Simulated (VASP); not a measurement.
# Interfaces in Zr/MoSe2/ZrC, part 4 of 4

How do the layers of this stack line up?

VASP 6.6.1; PBE, no spin polarisation; plane waves and PAW (Zr_sv, Se, Mo, C).

So far. Step 3 (Going on with the relaxation): The run ended after 7 ionic steps, 0.273 eV above its first step, once the forces on the free atoms met EDIFFG = -0.03. A relaxation can't climb like this, so the first step's electronic solution was spurious.

## (4) Vacuum level and density of states (continued)

Electrostatic potential energy in the ca plane at fractional y = 0.333, with atoms of Zr and Se and Mo and C within 0.2 Å of it. With pseudopotentials it is smooth inside the atoms' cores, unlike the true potential.

Values in eV, 5 rows by 16 columns, each cell a mean:
```
  5   2   3   4   1   4   5   2 -11 -12   2   6   7  -6 -23  -1
  7   5   5   6   4   6   6   3 -19 -20   2   7   7 -15 -27  -5
  5   2   3   5   1   4   5   2 -12 -12   2   6   7  -6 -24  -1
  2  -8  -6   1 -12   1   2  -3   0   0  -3   3   7   5   2  -3
  2  -8  -6   0 -13   1   2  -4   1   1  -4   2   7   5   2  -3
```
Columns run along c (16.0 Å, from fractional 0.26 to 0.63 of the cell; values clipped at the 3rd and 97th percentile), rows up along a (3.2 Å). Atoms in or near the plane, at fractional coordinates: Se at (0.58, 0.67), Mo at (0.46, 0.67).

The map of layer states is cut here 0.5 eV above the Fermi level, so it leaves out the states above that.

The vacuum level lies 6.53 eV above the Fermi level at the upper face; the two faces differ by 2.38 eV, the step that the slab's dipole of 0.119 e·Å makes.

VASP counts the dipole in electrons times Å, so a positive number points the physical dipole along −c.

The program found no field-free point at its default tolerance, and its printed vacuum level lies off the flat part of the planar average, by 0.00 eV at the upper face; the levels here are read from the flat part.

On this mesh the fine structure of the density of states is sampling noise, and high empty states may be cut by the number of bands.

## (5) Putting the energies together

This step: slab, PBE; plane waves and PAW (VASP 6.6.1).

Derived from the runs above.

## (6) Slab, other settings: ALGO = "Normal"

This step: PBE, no spin polarisation; plane waves and PAW (Zr_sv, Se, Mo, C) (VASP 6.6.1).

The run is repeated with some settings moved, to see what they change.

Contents of INCAR:

```
SYSTEM = Zr3MoCSe2
PREC = Normal
ENCUT = 400
EDIFF = 1E-05
NELM = 120
ISMEAR = -1
SIGMA = 0.1
LREAL = Auto
ALGO = Normal
GGA = PE
NBANDS = 72
LORBIT = 11
LWAVE = .FALSE.
LCHARG = .FALSE.
KPAR = 4
IDIPOL = 3
LDIPOL = .TRUE.
DIPOL = 0.5 0.5 0.529
LVHAR = .TRUE.
LVACPOTAV = .TRUE.
```

Contents of POSCAR:

```
Zr3MoCSe2
1.0
    3.2300000000      0.0000000000      0.0000000000
   -1.6150000000      2.7972620542      0.0000000000
    0.0000000000      0.0000000000     43.5267839206
Zr Se Mo C
6 4 2 2
Direct
    0.3333333300      0.6666666700      0.1822296594
    0.0000000000      0.0000000000      0.2383423028
    0.3333333300      0.6666666700      0.2991418440
    0.0000000000      0.0000000000      0.3575053931
    0.6666666700      0.3333333300      0.7272294311
    0.3333333300      0.6666666700      0.7908866862
    0.0000000000      0.0000000000      0.4217522786
    0.0000000000      0.0000000000      0.5006330229
    0.6666666700      0.3333333300      0.5833235536
    0.6666666700      0.3333333300      0.6622658413
    0.6666666700      0.3333333300      0.4616217402
    0.3333333300      0.6666666700      0.6224750943
    0.0000000000      0.0000000000      0.7520050899
    0.6666666700      0.3333333300      0.8129643542
```

Contents of KPOINTS:

```
Automatic mesh
0
Gamma
9 9 1
0 0 0
```

The projector-augmented-wave data sets are Zr_sv, Se, Mo and C (PBE family, release 64).

The run is started by

```bash
$ mpirun -np 4 vasp_std
```

The log of the run:

```text
[... set-up lines as in an earlier step ...]
 entering main loop
       N       E                     dE             d eps       ncg     rms          rms(c)
DAV:   1     0.944224793447E+03    0.94422E+03   -0.50641E+04  1944   0.121E+03
DAV:   2    -0.120573989633E+02   -0.95628E+03   -0.92686E+03  2000   0.369E+02
DAV:   3    -0.111100325948E+03   -0.99043E+02   -0.96729E+02  2744   0.900E+01
DAV:   4    -0.121666125227E+03   -0.10566E+02   -0.10505E+02  2928   0.263E+01
DAV:   5    -0.122873284779E+03   -0.12072E+01   -0.12065E+01  2512   0.663E+00    0.492E+01
DAV:   6    -0.171962612978E+04   -0.15968E+04   -0.12185E+04  2792   0.127E+02    0.135E+02
DAV:   7    -0.175243798144E+03    0.15444E+04   -0.66058E+03  2984   0.148E+02    0.139E+02
DAV:   8    -0.179961895462E+03   -0.47181E+01   -0.92061E+02  2352   0.816E+01    0.672E+01
DAV:   9    -0.624123052515E+03   -0.44416E+03   -0.81110E+03  2960   0.691E+01    0.132E+02
DAV:  10    -0.294284155574E+03    0.32984E+03   -0.16735E+03  2480   0.869E+01    0.711E+01
DAV:  11    -0.117266117548E+04   -0.87838E+03   -0.74532E+03  2728   0.956E+01    0.109E+02
DAV:  12    -0.117932303572E+03    0.10547E+04   -0.46542E+03  3056   0.101E+02    0.527E+01
DAV:  13    -0.145953748953E+03   -0.28021E+02   -0.60131E+02  2184   0.576E+01    0.336E+01
DAV:  14    -0.139325198516E+03    0.66286E+01   -0.26318E+02  2512   0.260E+01    0.445E+01
DAV:  15    -0.120679005878E+03    0.18646E+02   -0.10467E+02  2416   0.181E+01    0.220E+01
DAV:  16    -0.111644968859E+03    0.90340E+01   -0.12027E+02  2376   0.125E+01    0.180E+01
DAV:  17    -0.113140349578E+03   -0.14954E+01   -0.22304E+01  2400   0.783E+00    0.168E+01
DAV:  18    -0.112069757447E+03    0.10706E+01   -0.30614E+01  2432   0.736E+00    0.165E+01
DAV:  19    -0.110988525285E+03    0.10812E+01   -0.18900E+00  2392   0.254E+00    0.157E+01
DAV:  20    -0.110892261832E+03    0.96263E-01   -0.22816E+00  2256   0.177E+00    0.157E+01
DAV:  21    -0.109324748367E+03    0.15675E+01   -0.73851E+00  2312   0.369E+00    0.136E+01
DAV:  22    -0.109012229057E+03    0.31252E+00   -0.10262E+00  2392   0.252E+00    0.130E+01
DAV:  23    -0.108862102146E+03    0.15013E+00   -0.35134E+00  2416   0.348E+00    0.111E+01
DAV:  24    -0.108994387130E+03   -0.13228E+00   -0.56714E+00  2304   0.206E+00    0.103E+01
DAV:  25    -0.108891725589E+03    0.10266E+00   -0.46927E+00  2320   0.204E+00    0.969E+00
DAV:  26    -0.108676252724E+03    0.21547E+00   -0.13648E+00  2144   0.193E+00    0.797E+00
DAV:  27    -0.108660786198E+03    0.15467E-01   -0.18814E-01  2408   0.963E-01    0.730E+00
DAV:  28    -0.108346773416E+03    0.31401E+00   -0.25807E-01  2432   0.570E-01    0.644E+00
DAV:  29    -0.108107642118E+03    0.23913E+00   -0.18412E-01  2256   0.757E-01    0.526E+00
DAV:  30    -0.107973725520E+03    0.13392E+00   -0.10694E-01  2568   0.684E-01    0.469E+00
[...]
DAV:  56    -0.106814856344E+03   -0.86202E-01   -0.86274E-01  2008   0.874E-01    0.211E+00
DAV:  57    -0.106798622761E+03    0.16234E-01   -0.91401E-03  2304   0.236E-01    0.204E+00
DAV:  58    -0.106757938038E+03    0.40685E-01   -0.72697E-03  2256   0.163E-01    0.177E+00
DAV:  59    -0.106690888797E+03    0.67049E-01   -0.57417E-02  2360   0.300E-01    0.108E+00
DAV:  60    -0.106668347323E+03    0.22541E-01   -0.16015E-02  2264   0.188E-01    0.729E-01
DAV:  61    -0.106658372730E+03    0.99746E-02   -0.67568E-03  2256   0.140E-01    0.436E-01
DAV:  62    -0.106653157803E+03    0.52149E-02   -0.45445E-03  2200   0.110E-01    0.166E-01
DAV:  63    -0.106652574104E+03    0.58370E-03   -0.22682E-03  2112   0.758E-02    0.805E-02
DAV:  64    -0.106652572110E+03    0.19939E-05   -0.53687E-04  2104   0.500E-02    0.656E-02
DAV:  65    -0.106652628721E+03   -0.56611E-04   -0.14896E-04  2064   0.291E-02    0.750E-02
DAV:  66    -0.106652483011E+03    0.14571E-03   -0.45300E-04  1768   0.333E-02    0.160E-02
DAV:  67    -0.106652492575E+03   -0.95642E-05   -0.22386E-05  1472   0.132E-02
 [... a notice as in an earlier step ...]

   1 F= -.10665249E+03 E0= -.10645548E+03  d E =-.394019E+00
```

Elapsed: 5.6 min, on 4 MPI ranks of AMD EPYC 7R43, shared host; peak memory 1.2 GiB.

Parts of OUTCAR (step 6):

```text
   NELECT =     116.0000    total number of electrons

 dipolmoment           0.000000      0.000000      0.119190 electrons x Angstroem

 E-fermi :   3.3455

 k-point     1 :       0.0000    0.0000    0.0000
  band No.  band energies     occupation
    ...
     51       1.5454      2.00000
     52       2.0912      1.99999
     53       2.2618      1.99996
     54       2.2620      1.99996
     55       3.1981      1.62736
     56       3.9067      0.00728
     57       3.9820      0.00344
     58       4.1124      0.00093
     59       4.1124      0.00093
     60       4.2086      0.00036
    ...

  Total       11.3728449     11.3728449      0.0142635      0.0000000     -0.0000000      0.0000000
  in kB       46.3326822     46.3326822      0.0581093      0.0000000     -0.0000000      0.0000000
  external PRESSURE =      30.9078245 kB  Pullay stress =       0.0000000 kB

 POSITION                                       TOTAL-FORCE (eV/Angst)
 -----------------------------------------------------------------------------------
     -0.00000      1.86484      7.93187         0.000000      0.000000     -0.032221
      0.00000      0.00000     10.37427        -0.000000      0.000000     -0.017065
     -0.00000      1.86484     13.02068         0.000000     -0.000000      0.013587
      0.00000      0.00000     15.56106         0.000000      0.000000      0.011193
      1.61500      0.93242     31.65396        -0.000000      0.000000     -0.001611
     -0.00000      1.86484     34.42475        -0.000000      0.000000     -0.011288
      0.00000      0.00000     18.35752         0.000000      0.000000     -0.005739
      0.00000      0.00000     21.79095         0.000000      0.000000     -0.007956
      1.61500      0.93242     25.39020         0.000000      0.000000      0.019616
      1.61500      0.93242     28.82630        -0.000000     -0.000000      0.018770
      1.61500      0.93242     20.09291         0.000000      0.000000      0.007976
     -0.00000      1.86484     27.09434        -0.000000      0.000000      0.018971
      0.00000      0.00000     32.73236        -0.000000      0.000000     -0.001741
      1.61500      0.93242     35.38572         0.000000     -0.000000     -0.012491
 -----------------------------------------------------------------------------------
    total drift:                                0.000074     -0.000021     -0.003144

  FREE ENERGIE OF THE ION-ELECTRON SYSTEM (eV)
  ---------------------------------------------------
  free  energy   TOTEN  =      -106.6524925748 eV

  energy  without entropy=     -106.2584739345  energy(sigma->0) =     -106.45548325

 vacuum level on the upper side and lower side of the slab         9.873         7.478

[... 8 parts as in an earlier step ...]

[... 9 further parts left out ...]
```

ALGO acts on the way to self-consistency or on speed; a fully converged result doesn't depend on them, though slow mixing can meet EDIFF with the stress still off.

Numbers from this step:

| Item | Value |
| --- | --- |
| electronic cycles | 67 |
| energy at zero smearing | -106.4555 eV |
| Fermi energy | 3.345 eV |
| dipole moment | 0, 0, 0.1192 e·Å |
| vacuum levels | 9.873, 7.478 eV |
| work functions of the upper and lower face | 6.527, 4.133 eV |

Settings moved on purpose: ALGO = Normal.

Against the run that it repeats, EDIFF and NBANDS also differ.

Side by side:

| quantity | this run | the run it repeats | difference |
| --- | --- | --- | --- |
| energy at zero smearing (eV) | -106.46 | -106.46 | -5.8e-5 |
| free energy (TOTEN) (eV) | -106.65 | -106.65 | 1.8e-5 |
| Fermi energy (eV) | 3.3455 | 3.3465 | -1.0e-3 |
| electronic cycles | 67 | 77 | -10 |

The energy stays within 0.1 meV an atom.

## (7) Summary of results

- work function of the clean slab: 6.53 eV
- work function of the lower face: 4.16 eV

What this shows: The work function is 6.53 eV at the upper face and 4.16 eV at the lower. At the Fermi level the layers hold between 0.043 and 0.94 states/eV an atom; the least lies at a height of 21.8 Å. The atom that ends on top (C) moved inwards by 0.14 Å, counted from the mean of all atoms. The cell in the plane was kept as given and was not relaxed here.

[Lines on the potential files, build, host, timing and source positions are cut from VASP's logs without a mark.]

[Logs are printed without paths, hosts, clocks, repeated set-up lines and the standing remarks that a program may print on its own settings, such as how far it seeks lower states.]

[Hosts, paths, dates, database ids (printed as entryN), source tags and the programs' standing remarks are cut or masked in the printed files.]

[Runs that stopped without an error message from VASP are left out.]

[In band tables of VASP the shares of atoms and orbitals are scaled to a sum of 1 inside the atoms' spheres.]
